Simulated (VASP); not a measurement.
Data:

Space group Fm-3m (No. 225); a = b = c = 7.0162 Å, α = β = γ = 90.00°

```
atom  site  symmetry       x       y       z
----  ----  --------  ------  ------  ------
K       4a      m-3m  0.0000  0.0000  0.0000
I       4b      m-3m  0.5000  0.5000  0.5000
```
(The calculation used a cell of 2 atoms; values per cell refer to that cell.)

These are HSEsol screened hybrid, VASP's PBE PAW potentials (set 64) (plane waves; VASP) values and carry that method's errors. Numerical set-up: 520 eV cut-off, 6×6×6 Γ-centred mesh, Gaussian smearing of 0.050 eV, potentials K_sv I.

Question: Give the energy at these volumes per atom, relative to the lowest: 42.24, 43.63, 45.02, 46.41, 47.81 Å³.

Answer: 0.5, 0.0, 2.4, 7.5, 14.9 meV/atom.

The compound is KI in the rock salt structure. It was relaxed first. The cell's shape comes from a PBE relaxation.
